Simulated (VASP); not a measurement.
Calculation: HSE06 screened hybrid, VASP's PBE PAW potentials (set 64) (plane waves; VASP).

A VASP calculation is set up with these files.

POSCAR:
```
Zn36HO35
21.1898280
  0.4649295723   0.0000000000   0.0000000000
 -0.2324647861   0.4026407702   0.0000000000
  0.0000000000   0.0000000000   0.4999999965
Zn O H
36 35 1
direct
  0.2196704020   0.1099050460   0.2489210139
  0.1110138713   0.2221986069   0.9990450814
  0.2218347482   0.1108706259   0.7510373444
  0.1093690227   0.2215421076   0.5019777797
  0.2197518927   0.4430335540   0.2491667124
  0.1114505570   0.5560733856   0.9996034559
  0.2220106847   0.4444246414   0.7508383066
  0.1113813954   0.5556530935   0.5004903871
  0.2222136121   0.7777110063   0.2500074822
  0.1112613081   0.8885290955   0.9995197440
  0.2221969845   0.7778039321   0.7502477404
  0.1108768781   0.8887250472   0.5004271959
  0.5567817742   0.1098731024   0.2489918696
  0.4437542784   0.2208525170   0.0016812897
  0.5556521114   0.1108276881   0.7511208496
  0.4399268415   0.2132568682   0.5024106028
  0.5554643293   0.4444775374   0.2408417486
  0.4438042239   0.5560806266   0.0015149560
  0.5554950391   0.4444689267   0.7546195827
  0.4418334815   0.5582225480   0.5015445463
  0.5567612247   0.7800803982   0.2491088524
  0.4438992746   0.8884555072   0.9993739932
  0.5555821221   0.7779436411   0.7508720987
  0.4442595722   0.8883178656   0.5004673582
  0.8888693402   0.1110382830   0.2490754504
  0.7778373643   0.2221681116   0.9993227958
  0.8888757254   0.1111303182   0.7509649442
  0.7785982538   0.2213990251   0.5021268745
  0.8899627071   0.4431261350   0.2491558431
  0.7790014107   0.5560757629   0.0016037518
  0.8891014677   0.4444156836   0.7509587332
  0.7848447725   0.5591240428   0.5020049925
  0.8898911472   0.7799944330   0.2491062186
  0.7778035078   0.8889241236   0.9992644875
  0.8890215829   0.7779806626   0.7508897323
  0.7784846249   0.8906405081   0.5019701132
  0.2238220898   0.1131337109   0.4391816772
  0.1110809068   0.2221627074   0.1887395027
  0.2231718054   0.1113175924   0.9397704083
  0.1114125918   0.2223837155   0.6900069686
  0.2244024808   0.4443175727   0.4394329522
  0.1111472583   0.5556621785   0.1894670987
  0.2232025112   0.4451362199   0.9396287257
  0.1109363832   0.5553156763   0.6888754475
  0.2221123013   0.7778379232   0.4393347561
  0.1111167005   0.8887084690   0.1893540287
  0.2221608261   0.7777539961   0.9387884018
  0.1109096305   0.8890280461   0.6888009082
  0.5558669486   0.1129683279   0.4392728907
  0.4449154607   0.2232677877   0.1937926480
  0.5549116668   0.1113546711   0.9398547349
  0.4456172711   0.2245718197   0.6875676744
  0.4447813752   0.5550024610   0.1935343852
  0.5555556678   0.4442495991   0.9430077871
  0.4456425611   0.5543174154   0.6873210739
  0.5557262861   0.7756155879   0.4393411706
  0.4441820443   0.8887204490   0.1892589372
  0.5549042067   0.7766878327   0.9396583472
  0.4447181181   0.8890411664   0.6888688092
  0.8888598672   0.1111522585   0.4387178852
  0.7776820606   0.2221652739   0.1889740277
  0.8888079301   0.1110618772   0.9394747377
  0.7775465096   0.2224368715   0.6901165688
  0.8867415287   0.4441154996   0.4394344168
  0.7765712079   0.5548665928   0.1936442847
  0.8886379714   0.4450841969   0.9397743746
  0.7752945457   0.5542683367   0.6873722425
  0.8865653477   0.7759108133   0.4393188608
  0.7777069482   0.8887667850   0.1889409141
  0.8884850417   0.7766558312   0.9396958883
  0.7775933756   0.8885546202   0.6900118918
  0.5554420392   0.4463016592   0.4435056442
```

### KPOINTS
```
kpoints
0
G
  1 1 1
```

**INCAR**
```
LASPH  =  T   # aspherical one-centre terms
ISIF  =  0
ISMEAR  =  0   # Gaussian
ALGO  =  Normal   # blocked Davidson
EDIFF  =  1E-5
PRECFOCK  =  Fast
ENCUT  =  400
LREAL  =  Auto   # projection in real space or not
NELM  =  50   # most electronic steps
ISYM  =  0
LWAVE  =  F
GGA  =  PE   # PBE
HFSCREEN  =  0.2   # 1/Angstrom
AEXX  =  0.25
LHFCALC  =  T
NELMIN  =  4
NUPDOWN  =  1
PREC  =  Normal
SYSTEM  =  Zn36HO35
LORBIT  =  10
LMAXMIX  =  4   # l cut-off of mixed one-centre charges
SIGMA  =  0.05   # width (eV)
ISPIN  =  2   # spin-polarised
LCHARG  =  F
```

POTCAR, in this order: Zn O H (PBE.64 set). Program: vasp_gam. Read from the step before: WAVECAR. The INCAR's line for the spin-polarised start is left out here.

The run wrote:

File OUTCAR:
```
 ion  position               nearest neighbor table
   1  0.220  0.110  0.249-  38 1.99  46 1.99  50 2.01  37 2.02
   2  0.111  0.222  0.999-  62 2.00  43 2.00  39 2.00  38 2.01
   3  0.222  0.111  0.751-  39 2.00  40 2.00  48 2.00  52 2.02
   4  0.109  0.222  0.502-  40 1.99  60 2.00  41 2.01  37 2.01
   5  0.220  0.443  0.249-  38 1.99  42 1.99  53 2.01  41 2.02
   6  0.111  0.556  1.000-  47 2.00  43 2.00  66 2.00  42 2.01
   7  0.222  0.444  0.751-  43 2.00  40 2.00  44 2.00  55 2.02
   8  0.111  0.556  0.500-  44 2.00  45 2.00  41 2.02  64 2.02
   9  0.222  0.778  0.250-  42 2.00  57 2.00  46 2.00  45 2.01
  10  0.111  0.889  1.000-  47 2.00  39 2.00  70 2.00  46 2.01
  11  0.222  0.778  0.750-  47 2.00  44 2.01  59 2.01  48 2.01
  12  0.111  0.889  0.500-  48 2.00  45 2.00  68 2.02  37 2.02
  13  0.557  0.110  0.249-  61 1.99  57 1.99  50 2.01  49 2.02
  14  0.444  0.221  0.002-  39 1.99  51 1.99  54 2.00  50 2.04
  15  0.556  0.111  0.751-  51 2.00  63 2.00  59 2.00  52 2.02
  16  0.440  0.213  0.502-  37 1.96  49 1.96  52 1.96
  17  0.555  0.444  0.241-  65 1.95  50 1.95  53 1.95
  18  0.444  0.556  0.002-  58 1.99  43 1.99  54 2.01  53 2.03
  19  0.555  0.444  0.755-  54 2.00  55 2.01  67 2.01  52 2.01
  20  0.442  0.558  0.502-  41 1.97  56 1.97  55 1.97
  21  0.557  0.780  0.249-  69 1.99  57 1.99  53 2.01  56 2.02
  22  0.444  0.888  0.999-  47 2.00  58 2.00  51 2.00  57 2.01
  23  0.556  0.778  0.751-  58 2.00  71 2.00  59 2.00  55 2.02
  24  0.444  0.888  0.500-  59 2.00  45 2.00  56 2.02  49 2.02
...
```

**OSZICAR**
```
       N       E                     dE             d eps       ncg     rms          rms(c)
DAV:   1    -0.402771098438E+03   -0.40277E+03   -0.23367E+01  1904   0.432E+01    0.103E+01
DAV:   2    -0.402585094441E+03    0.18600E+00   -0.11894E+01  1904   0.143E+01    0.348E+00
DAV:   3    -0.402618649149E+03   -0.33555E-01   -0.96691E-01  2020   0.422E+00    0.195E+00
DAV:   4    -0.402622716195E+03   -0.40670E-02   -0.15274E-01  1744   0.931E-01    0.110E+00
DAV:   5    -0.402617997535E+03    0.47187E-02   -0.66246E-03  1980   0.326E-01    0.652E-01
DAV:   6    -0.402616006787E+03    0.19907E-02   -0.12294E-03  2232   0.169E-01    0.391E-01
DAV:   7    -0.402615469767E+03    0.53702E-03   -0.10335E-03  1792   0.841E-02    0.235E-01
DAV:   8    -0.402615294073E+03    0.17569E-03   -0.21789E-04  1744   0.400E-02    0.137E-01
DAV:   9    -0.402615221549E+03    0.72524E-04   -0.34132E-05  1456   0.429E-02    0.804E-02
DAV:  10    -0.402615196662E+03    0.24887E-04   -0.39910E-05  1408   0.212E-02    0.477E-02
DAV:  11    -0.402615187192E+03    0.94696E-05   -0.15696E-05  1032   0.132E-02
   1 F= -.40261519E+03 E0= -.40261519E+03  d E =-.329690E-18  mag=     1.0000
```

### OUTCAR
```
------------------------ aborting loop because EDIFF is reached ----------------------------------------
  volume of cell :      890.55
      direct lattice vectors                 reciprocal lattice vectors
     9.851777669  0.000000000  0.000000000     0.101504524  0.058603671  0.000000000
    -4.925888834  8.531888666  0.000000000     0.000000000  0.117207343  0.000000000
     0.000000000  0.000000000 10.594913926     0.000000000  0.000000000  0.094384910
  FREE ENERGIE OF THE ION-ELECTRON SYSTEM (eV)
  ---------------------------------------------------
  free  energy   TOTEN  =      -402.6151871922 eV

  energy  without entropy=     -402.6151871922  energy(sigma->0) =     -402.61518719

  exchange ACFDT corr.  =         0.00000000  see jH, gK, PRB 81, 115126

 total charge

# of ion       s       p       d       tot
------------------------------------------
    1        0.415   0.450   9.924  10.789
    2        0.415   0.447   9.923  10.785
    3        0.414   0.443   9.921  10.778
    4        0.414   0.446   9.923  10.784
    5        0.415   0.449   9.924  10.789
    6        0.415   0.447   9.923  10.784
    7        0.414   0.443   9.921  10.778
    8        0.414   0.440   9.918  10.772
    9        0.416   0.449   9.924  10.788
   10        0.415   0.447   9.923  10.785
   11        0.415   0.447   9.923  10.784
   12        0.415   0.441   9.918  10.773
   13        0.415   0.449   9.924  10.789
   14        0.415   0.445   9.922  10.781
   15        0.414   0.443   9.921  10.778
   16        0.435   0.436   9.896  10.768
   17        0.435   0.443   9.904  10.782
   18        0.415   0.445   9.922  10.782
   19        0.415   0.447   9.923  10.785
   20        0.433   0.437   9.895  10.765
   21        0.415   0.449   9.924  10.789
   22        0.415   0.447   9.923  10.785
   23        0.414   0.443   9.921  10.778
   24        0.414   0.440   9.918  10.772
   25        0.415   0.448   9.923  10.787
   26        0.415   0.447   9.923  10.785
   27        0.415   0.448   9.923  10.786
   28        0.415   0.447   9.923  10.784
   29        0.415   0.449   9.924  10.789
   30        0.415   0.445   9.922  10.782
   31        0.414   0.443   9.921  10.778
   32        0.434   0.436   9.896  10.766
   33        0.415   0.449   9.924  10.789
   34        0.415   0.447   9.923  10.784
   35        0.414   0.443   9.921  10.778
   36        0.414   0.447   9.923  10.784
   37        1.578   3.486   0.000   5.064
   38        1.576   3.495   0.000   5.072
   39        1.577   3.493   0.000   5.070
   40        1.577   3.493   0.000   5.070
   41        1.578   3.485   0.000   5.063
   42        1.576   3.494   0.000   5.071
   43        1.577   3.493   0.000   5.070
   44        1.577   3.491   0.000   5.068
   45        1.577   3.490   0.000   5.067
   46        1.576   3.494   0.000   5.071
   47        1.577   3.495   0.000   5.071
   48        1.577   3.491   0.000   5.068
   49        1.578   3.485   0.000   5.064
   50        1.577   3.493   0.000   5.069
   51        1.577   3.493   0.000   5.070
   52        1.576   3.490   0.000   5.066
   53        1.577   3.493   0.000   5.070
   54        1.577   3.491   0.000   5.068
   55        1.576   3.490   0.000   5.066
   56        1.578   3.486   0.000   5.064
   57        1.576   3.494   0.000   5.071
   58        1.577   3.493   0.000   5.070
   59        1.577   3.491   0.000   5.068
   60        1.577   3.493   0.000   5.069
   61        1.576   3.495   0.000   5.072
   62        1.577   3.495   0.000   5.071
   63        1.577   3.494   0.000   5.070
   64        1.578   3.485   0.000   5.063
   65        1.577   3.493   0.000   5.070
   66        1.577   3.493   0.000   5.069
   67        1.576   3.490   0.000   5.066
   68        1.578   3.486   0.000   5.064
   69        1.576   3.495   0.000   5.072
   70        1.577   3.493   0.000   5.069
   71        1.577   3.493   0.000   5.070
   72        0.509   0.004   0.000   0.513
--------------------------------------------------
tot         70.707 138.232 357.102 566.041

 magnetization (x)

# of ion       s       p       d       tot
------------------------------------------
    1        0.010   0.000  -0.001   0.010
    2        0.010   0.000  -0.001   0.010
    3        0.009   0.000  -0.001   0.009
    4        0.010   0.000  -0.001   0.010
    5        0.010   0.000  -0.001   0.010
    6        0.010   0.000  -0.001   0.010
    7        0.009   0.000  -0.001   0.009
    8        0.008   0.000  -0.001   0.007
    9        0.010   0.000  -0.001   0.010
   10        0.010   0.000  -0.001   0.010
   11        0.010   0.000  -0.001   0.010
   12        0.008   0.000  -0.001   0.007
   13        0.010   0.000  -0.001   0.010
...
```
(Selected blocks of OUTCAR.)

The supercell is sampled at Γ alone, which is coarse: total energies, pressure and levels can be off, energies of defects by several tenths of an eV. The run has a spin-polarised start.

The cell is a neutral supercell of wurtzite ZnO in which a hydrogen atom takes the place of one oxygen atom (H_O). The cell's shape comes from a PBE relaxation.
